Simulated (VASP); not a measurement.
# NiTe2 (Melonite) with PBEsol + U: from relaxation to properties, part 8 of 11

What structure and properties does PBEsol + U give NiTe2 (Melonite), and how near are they to the measured ones? The start is a cell from a database of measured crystal structures.

VASP 6.6.1, plane waves and PAW; the level of theory is named at each step.

Still holding for the runs below: This run allows spin, but its moments start at zero, where symmetry between the spins tends to hold them, although Ni can carry a moment. The k-mesh is coarse for a metal. A U on the itinerant d states of such a compound is hard to justify; it moves the bands at the Fermi level.

So far. Step 8 (Second relaxation): It ends with a largest force of 0.010 eV/Å and a pressure of 0.03 GPa. The volume moved by only 0.10 %, so the volume is settled. Step 9 (Density, ELF and potential (PBEsol + U)): In this run the pressure is -0.05 GPa, small enough to go on. The relaxed cell has a = 3.792, c = 5.100 Å (conventional setting).

The database entry behind the starting cell differs from later determinations by our own check (c about 0.7 % long), so it need not match the best structure at ambient conditions.

### 10. Band structure (PBEsol + U)

Level of this step: PBEsol, DFT+U (Ni d 5 eV), zero-moment start; plane waves and PAW (Ni, Te) (VASP).

Levels along the symmetry lines show where the bands peak and cross; KPOINTS_OPT computes them in the converged potential.

Contents of INCAR:

```
SYSTEM = NiTe2
PREC = Accurate
ENCUT = 400
EDIFF = 1E-06
NELM = 100
ISMEAR = 0
SIGMA = 0.05
LREAL = .FALSE.
ALGO = Normal
GGA = PS
NBANDS = 25
ISPIN = 2
MAGMOM = 0 -0 -0
LDAU = .TRUE.
LDAUTYPE = 2
LDAUL = 2 -1
LDAUU = 5 0
LDAUJ = 0 0
LDAUPRINT = 1
LASPH = .TRUE.
LMAXMIX = 4
LORBIT = 11
LWAVE = .FALSE.
LCHARG = .FALSE.
KPAR = 8
```

Contents of POSCAR:

```
NiTe2
1.0
    3.7918420588      0.0000000000      0.0000000000
   -1.8959210294      3.2838315500      0.0000000000
    0.0000000000      0.0000000000      5.1002143523
Ni Te
1 2
Direct
    0.0000000000      0.0000000000      0.0000000000
    0.3333333333      0.6666666667      0.2531639661
    0.6666666667      0.3333333333      0.7468360339
```

Contents of KPOINTS:

```
Automatic mesh
0
Gamma
8 8 5
0 0 0
```

Contents of KPOINTS_OPT:

```
Line mode
16
Line-mode
Reciprocal
  0.00000000   0.00000000   0.00000000 GAMMA
  0.50000000   0.00000000   0.00000000 M

  0.50000000   0.00000000   0.00000000 M
  0.33333333   0.33333333   0.00000000 K

  0.33333333   0.33333333   0.00000000 K
  0.00000000   0.00000000   0.00000000 GAMMA

  0.00000000   0.00000000   0.00000000 GAMMA
  0.00000000   0.00000000   0.50000000 A

  0.00000000   0.00000000   0.50000000 A
  0.50000000   0.00000000   0.50000000 L

  0.50000000   0.00000000   0.50000000 L
  0.33333333   0.33333333   0.50000000 H

  0.33333333   0.33333333   0.50000000 H
  0.00000000   0.00000000   0.50000000 A

  0.50000000   0.00000000   0.50000000 L
  0.50000000   0.00000000   0.00000000 M

  0.33333333   0.33333333   0.00000000 K
  0.33333333   0.33333333   0.50000000 H
```

PAW data sets: Ni and Te (PBE family, release 64).

Run with:

```sh
$ mpirun -np 8 vasp_std
```

Log:

```text
[... set-up lines as in an earlier step ...]
 entering main loop
       N       E                     dE             d eps       ncg     rms          rms(c)
DAV:   1     0.108701410088E+03    0.10870E+03   -0.73530E+03  4024   0.673E+02
DAV:   2    -0.301409218804E+01   -0.11172E+03   -0.10410E+03  4420   0.172E+02
DAV:   3    -0.111642171178E+02   -0.81501E+01   -0.80281E+01  4996   0.529E+01
DAV:   4    -0.113232834104E+02   -0.15907E+00   -0.15896E+00  4711   0.734E+00
DAV:   5    -0.113274123652E+02   -0.41290E-02   -0.41287E-02  5111   0.123E+00    0.126E+01
DAV:   6    -0.113751085204E+02   -0.47696E-01   -0.23447E+00  4713   0.238E+01    0.840E+00
DAV:   7    -0.112554383981E+02    0.11967E+00   -0.23739E+00  4926   0.279E+01    0.672E+00
DAV:   8    -0.110502667594E+02    0.20517E+00   -0.92022E-01  4747   0.143E+01    0.135E+00
DAV:   9    -0.110534876177E+02   -0.32209E-02   -0.56191E-02  5080   0.234E+00    0.350E-01
DAV:  10    -0.110533506187E+02    0.13700E-03   -0.29179E-03  5653   0.684E-01    0.192E-01
DAV:  11    -0.110534952011E+02   -0.14458E-03   -0.56837E-04  6197   0.192E-01    0.628E-02
DAV:  12    -0.110534634407E+02    0.31760E-04   -0.11772E-04  5071   0.128E-01    0.269E-02
DAV:  13    -0.110534669292E+02   -0.34886E-05   -0.14118E-05  6324   0.290E-02    0.112E-02
DAV:  14    -0.110534684426E+02   -0.15134E-05   -0.16386E-06  2611   0.121E-02    0.411E-03
DAV:  15    -0.110534688662E+02   -0.42361E-06   -0.93994E-07  2888   0.635E-03
   1 F= -.11053469E+02 E0= -.11052555E+02  d E =-.182733E-02  mag=     0.0001
 Start KPOINTS_OPT (optional k-point list driver)
k-point batch [1-40\144]
       N       E                     dE             ncg
DAV:   1     0.827005532363E+04   -0.12070E+05     4024
DAV:   2     0.385739013778E+04   -0.44127E+04     4368
DAV:   3     0.352591166474E+04   -0.33148E+03     5223
DAV:   4     0.351958540329E+04   -0.63263E+01     4749
DAV:   5     0.351941981870E+04   -0.16558E+00     5155
DAV:   6     0.351941272744E+04   -0.70913E-02     4919
DAV:   7     0.351941236177E+04   -0.36567E-03     5275
DAV:   8     0.351941234326E+04   -0.18508E-04     4801
DAV:   9     0.351941234247E+04   -0.78932E-06     3592
[...]
k-point batch [121-144\144]
       N       E                     dE             ncg
DAV:   1     0.131142540557E+05   -0.11501E+05     2416
DAV:   2     0.104986327072E+05   -0.26156E+04     2733
DAV:   3     0.103054611657E+05   -0.19317E+03     2941
DAV:   4     0.103018617193E+05   -0.35994E+01     2936
DAV:   5     0.103017631975E+05   -0.98522E-01     3105
DAV:   6     0.103017588984E+05   -0.42992E-02     3036
DAV:   7     0.103017586871E+05   -0.21127E-03     3165
DAV:   8     0.103017586761E+05   -0.10954E-04     2863
DAV:   9     0.103017586757E+05   -0.45441E-06     2347
```

Wall time 81 s (8 MPI ranks of AMD EPYC 7R43, shared host); peak memory 2.1 GiB; 8.5 min of CPU time.

Parts of OUTCAR (step 10):

```text
   k-points           NKPTS =     40   k-points in BZ     NKDIM =     40   number of bands    NBANDS=     25

   NELECT =      22.0000    total number of electrons

atom =   1  type =  1  l = 2

 onsite density matrix

spin component  1

  0.8810 -0.0000 -0.0000  0.0691 -0.0000
 -0.0000  0.8345 -0.0000  0.0000  0.0691
 -0.0000 -0.0000  0.9260 -0.0000 -0.0000
  0.0691  0.0000 -0.0000  0.8345  0.0000
 -0.0000  0.0691 -0.0000  0.0000  0.8810

spin component  2

 occupancies and eigenvectors

  o =  0.7849  v =  0.0000  0.0000  0.0000  0.0000  0.0000  0.0000  0.8121 -0.0000 -0.0000 -0.5835      0.0000  0.0000  0.0000  0.0000  0.0000  0.0000  0.0000  0.0000  0.0000  0.0000
  o =  0.7849  v =  0.0000  0.0000  0.0000  0.0000  0.0000 -0.5835  0.0000 -0.0000  0.8121 -0.0000      0.0000  0.0000  0.0000  0.0000  0.0000  0.0000  0.0000  0.0000  0.0000  0.0000
  o =  0.7849  v =  0.0000 -0.8121  0.0000 -0.0000  0.5835  0.0000  0.0000  0.0000  0.0000  0.0000      0.0000  0.0000  0.0000  0.0000  0.0000  0.0000  0.0000  0.0000  0.0000  0.0000
  o =  0.7849  v =  0.5835  0.0000 -0.0000 -0.8121 -0.0000  0.0000  0.0000  0.0000  0.0000  0.0000      0.0000  0.0000  0.0000  0.0000  0.0000  0.0000  0.0000  0.0000  0.0000  0.0000
  o =  0.9260  v =  0.0000  0.0000  0.0000  0.0000  0.0000  0.0000  0.0000  1.0000  0.0000  0.0000      0.0000  0.0000  0.0000  0.0000  0.0000  0.0000  0.0000  0.0000  0.0000  0.0000
  o =  0.9260  v =  0.0000  0.0000  1.0000  0.0000  0.0000  0.0000  0.0000  0.0000  0.0000  0.0000      0.0000  0.0000  0.0000  0.0000  0.0000  0.0000  0.0000  0.0000  0.0000  0.0000
  o =  0.9306  v =  0.0000  0.0000  0.0000  0.0000  0.0000 -0.0000  0.5835 -0.0000 -0.0000  0.8121      0.0000  0.0000  0.0000  0.0000  0.0000  0.0000  0.0000  0.0000  0.0000  0.0000
  o =  0.9306  v =  0.0000  0.0000  0.0000  0.0000  0.0000  0.8121  0.0000 -0.0000  0.5835  0.0000      0.0000  0.0000  0.0000  0.0000  0.0000  0.0000  0.0000  0.0000  0.0000  0.0000
  o =  0.9307  v = -0.0000 -0.5835  0.0000 -0.0000 -0.8121  0.0000  0.0000  0.0000  0.0000  0.0000      0.0000  0.0000  0.0000  0.0000  0.0000  0.0000  0.0000  0.0000  0.0000  0.0000
  o =  0.9307  v =  0.8121 -0.0000  0.0000  0.5835 -0.0000  0.0000  0.0000  0.0000  0.0000  0.0000      0.0000  0.0000  0.0000  0.0000  0.0000  0.0000  0.0000  0.0000  0.0000  0.0000

 E-fermi :   8.8174

 k-point     3 :       0.2500    0.0000    0.0000
  band No.  band energies     occupation
    ...
      7       5.6293      1.00000
      8       5.9798      1.00000
      9       6.4922      1.00000
     10       7.3134      1.00000
     11       8.2687      1.00000
     12      10.3803      0.00000
     13      10.9550      0.00000
     14      12.8231      0.00000
     15      15.6639      0.00000
     16      15.8172      0.00000
    ...

 k-point     6 :       0.1250    0.1250    0.0000
  band No.  band energies     occupation
    ...
      6       5.5087      1.00000
      7       5.7721      1.00000
      8       6.0807      1.00000
      9       6.7850      1.00000
     10       7.0026      1.00000
     11       9.7043      0.00000
     12       9.8469      0.00000
     13      10.8410      0.00000
     14      13.9651      0.00000
     15      14.1471      0.00000
    ...

  Total       -0.0059703     -0.0059703     -0.0384593      0.0000000      0.0000000      0.0000000
  in kB       -0.1506219     -0.1506219     -0.9702689      0.0000000      0.0000000      0.0000000
  external PRESSURE =      -0.4238376 kB  Pullay stress =       0.0000000 kB

 POSITION                                       TOTAL-FORCE (eV/Angst)
 -----------------------------------------------------------------------------------
      0.00000      0.00000      0.00000        -0.000000      0.000000      0.000000
     -0.00000      2.18922      1.29119        -0.000000     -0.000000      0.009432
      1.89592      1.09461      3.80902         0.000000      0.000000     -0.009432
 -----------------------------------------------------------------------------------
    total drift:                               -0.000000     -0.000000     -0.000000

  FREE ENERGIE OF THE ION-ELECTRON SYSTEM (eV)
  ---------------------------------------------------
  free  energy   TOTEN  =       -11.0534688662 eV

  energy  without entropy=      -11.0516415399  energy(sigma->0) =      -11.05255520

[... 17 parts as in an earlier step ...]

[... 5 further parts left out ...]
```

Spin-orbit coupling is off here; with elements this heavy it splits and shifts levels by tenths of an eV or more.

Numbers from this step:

```
bands    : 25
pressure : -0.04238 GPa
```

Both spin channels agree. Electronic bands along the path, in eV, zero at the Fermi level; # counts the bands kept:

| point | #6 | #7 | #8 | #9 | #10 | #11 | #12 | #13 |
| --- | --- | --- | --- | --- | --- | --- | --- | --- |
| Γ | -2.50 | 0.51 | 0.51 | 0.88 | 0.88 | 2.80 | 3.51 | 5.94 |
| 0.47 of the way | -2.80 | -2.25 | -1.37 | -0.38 | 1.72 | 2.10 | 4.12 | 6.92 |
| M | -3.03 | -2.97 | -2.88 | -2.14 | -0.16 | 2.29 | 3.17 | 6.07 |
| 0.53 of the way | -2.93 | -2.66 | -2.50 | -1.58 | -0.36 | 0.72 | 3.81 | 4.89 |
| K | -3.05 | -1.93 | -1.93 | -1.92 | -0.51 | -0.51 | 3.20 | 7.58 |
| 0.47 of the way | -2.95 | -2.53 | -2.45 | 0.28 | 0.54 | 1.40 | 4.71 | 5.66 |
| Γ | -2.50 | 0.51 | 0.51 | 0.88 | 0.88 | 2.80 | 3.51 | 5.94 |
| 0.47 of the way | -2.41 | 0.09 | 0.09 | 1.39 | 1.39 | 1.49 | 3.89 | 6.08 |
| A | -1.68 | -0.74 | -0.18 | -0.18 | 1.80 | 1.80 | 4.83 | 5.55 |
| 0.47 of the way | -2.63 | -1.26 | -0.77 | -0.43 | 0.74 | 0.75 | 4.31 | 5.27 |
| L | -2.87 | -2.70 | -1.96 | -0.19 | 0.29 | 1.26 | 4.83 | 4.96 |
| 0.53 of the way | -2.94 | -2.73 | -2.51 | -1.98 | 1.87 | 2.22 | 5.89 | 6.31 |
| H | -2.86 | -2.86 | -2.60 | -2.60 | 2.50 | 2.50 | 7.21 | 7.21 |
| 0.47 of the way | -2.78 | -1.88 | -1.64 | -1.29 | 0.88 | 1.60 | 5.65 | 5.95 |
| A | -1.68 | -0.74 | -0.18 | -0.18 | 1.80 | 1.80 | 4.83 | 5.55 |
| jump to L | -2.87 | -2.70 | -1.96 | -0.19 | 0.29 | 1.26 | 4.83 | 4.96 |
| 0.47 of the way | -2.88 | -2.86 | -2.46 | -1.21 | 1.09 | 1.14 | 3.62 | 4.31 |
| M | -3.03 | -2.97 | -2.88 | -2.14 | -0.16 | 2.29 | 3.17 | 6.07 |
| jump to K | -3.05 | -1.93 | -1.93 | -1.92 | -0.51 | -0.51 | 3.20 | 7.58 |
| 0.53 of the way | -3.13 | -2.91 | -2.35 | -2.35 | 1.06 | 1.06 | 5.05 | 7.88 |
| H | -2.86 | -2.86 | -2.60 | -2.60 | 2.50 | 2.50 | 7.21 | 7.21 |

Of the projections kept (Ni, Te), the largest for each band there; the rest of the weight can lie on other orbitals:

| point | #6 | #7 | #8 | #9 | #10 | #11 | #12 | #13 |
| --- | --- | --- | --- | --- | --- | --- | --- | --- |
| Γ | Ni 0.94 | Te 0.85 | Te 0.85 | Te 0.54 | Te 0.54 | Te 0.99 | Te 0.80 | Ni 0.57 |
| M | Te 0.83 | Ni 0.99 | Ni 0.99 | Ni 0.79 | Ni 0.67 | Te 0.66 | Ni 0.60 | Te 0.57 |
| K | Ni 0.99 | Ni 0.65 | Ni 0.65 | Te 0.77 | Ni 0.73 | Ni 0.73 | Ni 0.60 | Te 0.73 |
| Γ | Ni 0.94 | Te 0.85 | Te 0.85 | Te 0.54 | Te 0.54 | Te 0.99 | Te 0.80 | Ni 0.57 |
| A | Te 0.95 | Te 0.57 | Te 0.90 | Te 0.90 | Te 0.57 | Te 0.57 | Te 0.62 | Ni 0.51 |
| L | Ni 0.98 | Ni 0.91 | Te 0.78 | Te 0.86 | Ni 0.51 | Ni 0.52 | Te 0.54 | Te 0.97 |

There is no gap at this level.

(Continued in part 9 of 11.)

[Lines on the potential files, build, host, timing and source positions are cut from VASP's logs without a mark.]

[Logs are printed without paths, hosts, clocks, repeated set-up lines and the standing remarks that a program may print on its own settings, such as how far it seeks lower states.]

[Hosts, paths, dates, database ids (printed as entryN), source tags and the programs' standing remarks are cut or masked in the printed files.]

[A measured line is paired with the nearest computed mode of its activity, which favours agreement.]

[In band tables of VASP the shares of atoms and orbitals are scaled to a sum of 1 inside the atoms' spheres.]
